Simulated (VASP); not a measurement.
# CsOsBr3 (Pm-3m) in VASP: a series of runs

The runs below take CsOsBr3 through single point, relaxation of cell and atoms, with LDA.

Everything below comes from runs of VASP 6.6.1. Logs are shortened: lines on timing, memory, paths and dates and some standing lists are left out, and cuts for length are marked.

## 1. The cell of the first run

The structure is cubic, space group Pm-3m (No. 221). Conventional cell: a = 5.081 Å, b = 5.081 Å, c = 5.081 Å, α = 90.00°, β = 90.00°, γ = 90.00°. Cs (site symmetry m-3m) has 12 Br at 3.59 Å and 8 Os at 4.40 Å within 4.7 Å. Within 3.4 Å of Os (site symmetry m-3m) lie 6 Br at 2.54 Å. Within 3.4 Å of Br (site symmetry 4/mmm) lie 2 Os at 2.54 Å.

## 2. Single point, LDA

The input, INCAR:

```
SYSTEM = CsOsBr3
PREC = Accurate
ENCUT = 520
EDIFF = 1E-6
ISMEAR = -1
SIGMA = 0.02
LREAL = .FALSE.
LASPH = .TRUE.
NELM = 80
ALGO = Normal
ISIF = 2
LWAVE = .FALSE.
LCHARG = .TRUE.
GGA = CA
LELF = .TRUE.
LVHAR = .TRUE.
NBANDS = 27
```

The input, KPOINTS:

```
regular mesh
0
G
  4 4 4
  0 0 0
```

The input, POSCAR:

```
CsOsBr3
1.0
    5.0811360045      0.0000000000      0.0000000000
    0.0000000000      5.0811360045      0.0000000000
    0.0000000000      0.0000000000      5.0811360045
Cs Os Br
1 1 3
Direct
    0.0000000000      0.0000000000      0.0000000000
    0.5000000000      0.5000000000      0.5000000000
    0.5000000000      0.5000000000      0.0000000000
    0.5000000000      0.0000000000      0.5000000000
    0.0000000000      0.5000000000      0.5000000000
```

Potentials or basis: VASP PAW LDA potentials, release 64 (Cs_sv, Os, Br).

Launch:

```bash
cat potpaw_LDA.64/Cs_sv/POTCAR potpaw_LDA.64/Os/POTCAR potpaw_LDA.64/Br/POTCAR > POTCAR
mpirun -np 1 vasp_std > vasp.out
```

OUTCAR:

```text
SYSTEM = CsOsBr3
   PREC = Accurate
   ENCUT = 520
   EDIFF = 1E-6
   ISMEAR = -1
   LREAL = .FALSE.
   LASPH = .TRUE.
   NELM = 80
   ISIF = 2
   GGA = CA

 ion  position               nearest neighbor table
   1  0.000  0.000  0.000-
   2  0.500  0.500  0.500-   3 2.54   4 2.54   5 2.54   3 2.54   4 2.54   5 2.54
   3  0.500  0.500  0.000-   2 2.54   2 2.54
   4  0.500  0.000  0.500-   2 2.54   2 2.54
   5  0.000  0.500  0.500-   2 2.54   2 2.54

  LATTYP: Found a simple cubic cell.
 ALAT       =     5.0811360045

  Lattice vectors:

 A1 = (   5.0811360045,   0.0000000000,   0.0000000000)
 A2 = (   0.0000000000,   5.0811360045,   0.0000000000)
 A3 = (   0.0000000000,   0.0000000000,   5.0811360045)

Analysis of symmetry for initial positions (statically):
=====================================================================
 Subroutine PRICEL returns:
 Original cell was already a primitive cell.

 Routine SETGRP: Setting up the symmetry group for a
 simple cubic supercell.

 Subroutine GETGRP returns: Found 48 space group operations
 (whereof 48 operations were pure point group operations)
 out of a pool of 48 trial point group operations.

The static configuration has the point symmetry O_h .

Analysis of symmetry for dynamics (positions and initial velocities):
=====================================================================
 Subroutine PRICEL returns:
 Original cell was already a primitive cell.

 Routine SETGRP: Setting up the symmetry group for a
 simple cubic supercell.

 Subroutine GETGRP returns: Found 48 space group operations
 (whereof 48 operations were pure point group operations)
 out of a pool of 48 trial point group operations.

The dynamic configuration has the point symmetry O_h .

 Subroutine INISYM returns: Found 48 space group operations
 (whereof 48 operations are pure point group operations),
 and found     1 'primitive' translations

----------------------------------------------------------------------------------------

                                     Primitive cell

  volume of cell :     131.1845

  direct lattice vectors                    reciprocal lattice vectors
     5.081136005  0.000000000  0.000000000     0.196806383  0.000000000  0.000000000
     0.000000000  5.081136005  0.000000000     0.000000000  0.196806383  0.000000000
     0.000000000  0.000000000  5.081136005     0.000000000  0.000000000  0.196806383

  length of vectors
     5.081136005  5.081136005  5.081136005     0.196806383  0.196806383  0.196806383

  position of ions in fractional coordinates (direct lattice)
     0.000000000  0.000000000  0.000000000
     0.500000000  0.500000000  0.500000000
     0.500000000  0.500000000  0.000000000
     0.500000000  0.000000000  0.500000000
     0.000000000  0.500000000  0.500000000

  ion indices of the primitive-cell ions
   primitive index   ion index
                 1           1
                 2           2
                 3           3
                 4           4
                 5           5

----------------------------------------------------------------------------------------

 KPOINTS: regular mesh

Automatic generation of k-mesh.
 Grid dimensions read from file:
 generate k-points for:    4    4    4

 Generating k-lattice:

  Cartesian coordinates                     Fractional coordinates (reciprocal lattice)
     0.049201596  0.000000000  0.000000000     0.250000000  0.000000000  0.000000000
     0.000000000  0.049201596  0.000000000     0.000000000  0.250000000  0.000000000
     0.000000000  0.000000000  0.049201596     0.000000000  0.000000000  0.250000000

  Length of vectors
     0.049201596  0.049201596  0.049201596

  Shift w.r.t. Gamma in fractional coordinates (k-lattice)
     0.000000000  0.000000000  0.000000000

 Subroutine IBZKPT returns following result:
 ===========================================

 Found     10 irreducible k-points:

 Following reciprocal coordinates:
            Coordinates               Weight
  0.000000  0.000000  0.000000      1.000000
  0.250000  0.000000  0.000000      6.000000
  0.500000  0.000000  0.000000      3.000000
  0.250000  0.250000  0.000000     12.000000
  0.500000  0.250000  0.000000     12.000000
  0.500000  0.500000  0.000000      3.000000
  0.250000  0.250000  0.250000      8.000000
  0.500000  0.250000  0.250000     12.000000
  0.500000  0.500000  0.250000      6.000000
  0.500000  0.500000  0.500000      1.000000
   k-points           NKPTS =     10   k-points in BZ     NKDIM =     10   number of bands    NBANDS=     27
   number of dos      NEDOS =    301   number of ions     NIONS =      5
   total plane-waves  NPLWV =  64000
   dimension x,y,z NGX =    40 NGY =   40 NGZ =   40
   dimension x,y,z NGXF=    80 NGYF=   80 NGZF=   80
   ions per type =               1   1   3
   NGX,Y,Z   is equivalent  to a cutoff of  13.09, 13.09, 13.09 a.u.
   NGXF,Y,Z  is equivalent  to a cutoff of  26.17, 26.17, 26.17 a.u.
 SYSTEM =  CsOsBr3
   PREC   = accura    normal or accurate (medium, high low for compatibility)
   ISTART =      0    job   : 0-new  1-cont  2-samecut
   ICHARG =      2    charge: 1-file 2-atom 10-const
   ISPIN  =      1    spin polarized calculation?
   LNONCOLLINEAR =      F non collinear calculations
   LSORBIT =      F    spin-orbit coupling
   LASPH  =      T    aspherical Exc in radial PAW
   ENCUT  =  520.0 eV  38.22 Ry    6.18 a.u.   9.45  9.45  9.45*2*pi/ulx,y,z
   NELM   =     80;   NELMIN=  2; NELMDL= -5     # of ELM steps
   EDIFF  = 0.1E-05   stopping-criterion for ELM
   LREAL  =      F    real-space projection
   EDIFFG = 0.1E-04   stopping-criterion for IOM
   NSW    =      0    number of steps for IOM
   IBRION =     -1    ionic relax: 0-MD 1-quasi-New 2-CG
   NFREE  =      0    steps in history (QN), initial steepest desc. (CG)
   ISIF   =      2    stress and relaxation
   ISYM   =      2    0-nonsym 1-usesym 2-fastsym
   POTIM  = 0.5000    time-step for ionic-motion
   TEBEG  =    0.0;   TEEND  =   0.0 temperature during run
   PSTRESS=    0.0 pullay stress
   NELECT =      38.0000    total number of electrons
   NUPDOWN=      -1.0000    fix difference up-down
   EMIN   =  10.00;   EMAX   =-10.00  energy-range for DOS
   EFERMI =   0.00;   METHOD = LEGACY
   ISMEAR =    -1;   SIGMA  =   0.02  broadening in eV -4-tet -1-fermi 0-gaus
   EFERMI_NEDOS =   21; number of points for ismear=-14 and -15
   IALGO  =     38    algorithm
   IMIX   =      4    mixing-type and parameters
     AMIX     =   0.40;   BMIX     =  1.00
     AMIX_MAG =   1.60;   BMIX_MAG =  1.00
  volume/ion in A,a.u.               =      26.24       177.06
  Fermi-wavevector in a.u.,A,eV,Ry     =   1.083200  2.046951 15.964010  1.173322
  Thomas-Fermi vector in A             =   2.219260
   LORBIT       =      0    0 simple, 1 ext, 2 COOP (PROOUT), +10 PAW based schemes
   GGA     = CA    functional components
   LHFCALC =     F    Hartree Fock is set to
   AEXX    =    0.0000 exact exchange contribution
   IVDW    =     0    specifies the selected vdW correction
   LEPSILON=     F    determine dielectric tensor
   LRPA    =     F    only Hartree local field effects (RPA)
 non-spin polarized calculation
  energy-cutoff  :      520.00
  volume of cell :      131.18
 maximum number of plane-waves:      3575
 NGX is ok and might be reduce to    40
   NGX = 19   NGY = 19   NGZ = 19

 number of electron      38.0000003 magnetization

 Free energy of the ion-electron system (eV)
  ---------------------------------------------------
  ext. energy  EPLUGINS =         0.00000000
  ---------------------------------------------------
  free energy    TOTEN  =       -21.91864558 eV

  energy without entropy =      -21.90540965  energy(sigma->0) =      -21.91202761

 E-fermi :   3.6610     XC(G=0):  -9.8914

 val. band max:        3.6425156453   @ k =   0.5000   0.2500   0.2500
 cond. band min:       3.6658988972   @ k =   0.2500   0.0000   0.0000
 fundamental gap:      0.0233832519
 Fermi energy:         3.6610330695

 k-point     1 :       0.0000    0.0000    0.0000
  band No.  band energies     occupation
      1     -17.5401      2.00000
      2     -12.7575      2.00000
      3     -11.8973      2.00000
      4     -11.8973      2.00000
      5      -4.6156      2.00000
      6      -4.6156      2.00000
[... 19 lines left out ...]
     26       8.8198      0.00000
     27       8.8198      0.00000

 k-point     2 :       0.2500    0.0000    0.0000
  band No.  band energies     occupation
      1     -17.5296      2.00000
      2     -12.6644      2.00000
      3     -11.9337      2.00000
      4     -11.8914      2.00000
      5      -4.5552      2.00000
      6      -4.5552      2.00000
[... 19 lines left out ...]
     26       8.7500      0.00000
     27       9.5192      0.00000

 k-point     3 :       0.5000    0.0000    0.0000
  band No.  band energies     occupation
      1     -17.5191      2.00000
      2     -12.5669      2.00000
      3     -11.9693      2.00000
      4     -11.8856      2.00000
      5      -4.4904      2.00000
      6      -4.4904      2.00000
[... 19 lines left out ...]
     26       9.9996      0.00000
     27      10.6108      0.00000

 k-point     4 :       0.2500    0.2500    0.0000
  band No.  band energies     occupation
      1     -17.5209      2.00000
      2     -12.5515      2.00000
      3     -11.9480      2.00000
      4     -11.9090      2.00000
      5      -4.5905      2.00000
      6      -4.4974      2.00000
[... 19 lines left out ...]
     26       9.3688      0.00000
     27       9.6156      0.00000
[... 96 lines left out ...]
      4     -11.9260      2.00000
      5      -4.7094      2.00000
      6      -4.6289      2.00000
[... 19 lines left out ...]
     26       9.8480      0.00000
     27       9.9180      0.00000

 k-point     9 :       0.5000    0.5000    0.2500
  band No.  band energies     occupation
      1     -17.5002      2.00000
      2     -12.0995      2.00000
      3     -11.9804      2.00000
      4     -11.9804      2.00000
      5      -4.7526      2.00000
      6      -4.7526      2.00000
[... 19 lines left out ...]
     26       9.9665      0.00000
     27      10.7306      0.00000

 k-point    10 :       0.5000    0.5000    0.5000
  band No.  band energies     occupation
      1     -17.4954      2.00000
      2     -11.9644      2.00000
      3     -11.9644      2.00000
      4     -11.9644      2.00000
      5      -4.9135      2.00000
      6      -4.9135      2.00000
[... 19 lines left out ...]
     26      10.4369      0.00000
     27      10.4369      0.00000

------------------------ aborting loop because EDIFF is reached ----------------------------------------

  FORCE on cell =-STRESS in cart. coord.  units (eV):
  Direction    XX          YY          ZZ          XY          YZ          ZX
  --------------------------------------------------------------------------------------
  -------------------------------------------------------------------------------------
  Total        0.2311766      0.2311766      0.2311766     -0.0000000     -0.0000000      0.0000000
  in kB        2.8233979      2.8233979      2.8233979     -0.0000000     -0.0000000      0.0000000
  external PRESSURE =       2.8233979 kB  Pullay stress =       0.0000000 kB

 VOLUME and BASIS-vectors are now :
 -----------------------------------------------------------------------------
  energy-cutoff  :      520.00
  volume of cell :      131.18
      direct lattice vectors                 reciprocal lattice vectors
     5.081136005  0.000000000  0.000000000     0.196806383  0.000000000  0.000000000
     0.000000000  5.081136005  0.000000000     0.000000000  0.196806383  0.000000000
     0.000000000  0.000000000  5.081136005     0.000000000  0.000000000  0.196806383

 POSITION                                       TOTAL-FORCE (eV/Angst)
 -----------------------------------------------------------------------------------
      0.00000      0.00000      0.00000         0.000000      0.000000      0.000000
      2.54057      2.54057      2.54057         0.000000      0.000000      0.000000
      2.54057      2.54057      0.00000         0.000000      0.000000      0.000000
      2.54057      0.00000      2.54057         0.000000      0.000000      0.000000
      0.00000      2.54057      2.54057         0.000000      0.000000      0.000000
 -----------------------------------------------------------------------------------
    total drift:                                0.000000     -0.000000     -0.000000

  FREE ENERGIE OF THE ION-ELECTRON SYSTEM (eV)
  ---------------------------------------------------
  free  energy   TOTEN  =       -21.9186455787 eV

  energy  without entropy=      -21.9054096467  energy(sigma->0) =      -21.91202761
```

Wall time 35 s (1 thread of AMD EPYC 7R43 (Zen 3), shared host); peak memory 0.17 GiB.

What came out:

```yaml
Free_energy: -21.9186 eV
Pressure: 0.3 GPa
Band_gap_on_the_k_mesh: zero (band 19 reaches 4.03 eV, above the bottom of band 20 at 2.97 eV)
```

Levels at points of the mesh, in eV from the Fermi level:
```tsv
k point	band 16	band 17	band 18	band 19	band 20	band 21	band 22	band 23
(0.00, 0.00, 0.00)	-2.35	-1.75	-1.75	-1.75	-0.69	-0.69	1.12	3.12
(0.50, 0.00, 0.00)	-2.82	-1.70	-0.68	-0.06	-0.06	0.12	4.88	5.02
(0.50, 0.50, 0.00)	-2.05	-0.37	-0.10	-0.10	0.17	4.21	5.40	5.73
(0.50, 0.50, 0.50)	-2.00	0.37	0.37	0.37	3.87	3.87	3.87	4.23
```

Caveat: spin-orbit coupling is left out, which moves the levels of the heavy elements.

## 3. Relaxation of cell and atoms, LDA

This run uses another cell than the first one, of 36.32 Å³/atom, 1.384 times its volume.

The input, INCAR:

```
SYSTEM = CsOsBr3
ALGO = Normal
EDIFF = 1E-7
EDIFFG = -0.01
ENCUT = 600
IBRION = 2
ISIF = 3
ISMEAR = -1
LASPH = .TRUE.
LCHARG = .FALSE.
LREAL = .FALSE.
LWAVE = .FALSE.
NELM = 60
NSW = 100
PREC = Accurate
SIGMA = 0.02
```

The input, KPOINTS:

```
k-points
0
G
  4 4 4
  0 0 0
```

POSCAR, as its differences from that of step 2:

```diff
@@ -2,5 +2,5 @@
 1.0
-    5.0811360045      0.0000000000      0.0000000000
-    0.0000000000      5.0811360045      0.0000000000
-    0.0000000000      0.0000000000      5.0811360045
+    5.6628000000      0.0000000000      0.0000000000
+    0.0000000000      5.6628000000      0.0000000000
+    0.0000000000      0.0000000000      5.6628000000
 Cs Os Br
```

Potentials or basis: VASP PAW LDA potentials, release 64 (Cs_sv, Os, Br).

Launch:

```bash
cat potpaw_LDA.64/Cs_sv/POTCAR potpaw_LDA.64/Os/POTCAR potpaw_LDA.64/Br/POTCAR > POTCAR
mpirun -np 1 vasp_std > vasp.out
```

It took 4.1 min on 1 thread of AMD EPYC 7R43 (Zen 3), shared host; peak memory 0.26 GiB.

Results (log left out):

```
Free energy                            : -21.9237 eV
Relaxed volume                         : 26.38 Å³/atom
Relaxed cell                           : a = 5.090 Å, b = 5.090 Å, c = 5.090 Å, α = 90.00°, β = 90.00°, γ = 90.00°
Space group after relaxing (to 0.05 Å) : Pm-3m (No. 221)
Energy gained by relaxing              : 367.2 meV/atom
Ionic steps                            : 6
Pressure after relaxing                : 0.0 GPa
Band gap on the k mesh                 : zero (band 19 reaches 3.98 eV, above the bottom of band 20 at 2.93 eV)
```

Step by step:
```csv
step,energy change (eV),largest force (eV/Å),pressure (GPa),volume (Å³)
1,0.0000,0.0000,-8.65,181.59
2,-1.8249,0.0000,-1.19,134.77
3,-1.8358,0.0000,-0.07,132.04
4,-1.8351,0.0000,0.32,131.15
5,-1.8358,0.0000,-0.13,132.16
6,-1.8359,0.0000,0.00,131.88
```

Final structure:
```
CELL_PARAMETERS angstrom
5.09007 0.00000 0.00000
0.00000 5.09007 0.00000
0.00000 0.00000 5.09007
ATOMIC_POSITIONS crystal
Cs 0.00000 0.00000 0.00000
Os 0.50000 0.50000 0.50000
Br 0.50000 0.50000 0.00000
Br 0.50000 0.00000 0.50000
Br 0.00000 0.50000 0.50000
```

Levels at points of the mesh, in eV from the Fermi level:
```
           k point  band 17  band 18  band 19  band 20  band 21  band 22
(0.00, 0.00, 0.00)    -1.73    -1.73    -1.73    -0.68    -0.68     1.10
(0.50, 0.00, 0.00)    -1.68    -0.67    -0.06    -0.06     0.11     4.87
(0.50, 0.50, 0.00)    -0.37    -0.10    -0.10     0.17     4.18     5.40
(0.50, 0.50, 0.50)     0.37     0.37     0.37     3.87     3.87     3.87
```

Caveat: the volume moved by over 15 % at a fixed basis, so the end points are rough; spin-orbit coupling is left out, which moves the levels of the heavy elements.
